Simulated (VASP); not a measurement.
Data:

```
BN
1.0
    1.25644    -2.17621     0.00000
    1.25644     2.17621     0.00000
    0.00000     0.00000     7.64833
B N
2 2
Cartesian
  1.25644   0.72541   1.91208
  1.25644  -0.72541   5.73625
  1.25644  -0.72541   1.91208
  1.25644   0.72541   5.83625
```

Calculation: PBE GGA, VASP's PBE PAW potentials (set 64) (plane waves; VASP 6.6.1). Numerical set-up: 600 eV cut-off, 10×10×4 Γ-centred mesh, Gaussian smearing of 0.050 eV, potentials B N.

Without a dispersion term in the relaxation, distances and binding between the weakly bound layers, chains or molecules are unreliable, and so is what depends on them.

### Question
Estimate the energy per atom (σ→0), largest force.

### Answer

| Property | Value |
|---|---|
| energy per atom (σ→0) | -8.785 eV/atom |
| largest force | 1.391 eV/Å |

The compound is BN in the hex structure. This cell was strained or had an atom moved on purpose.
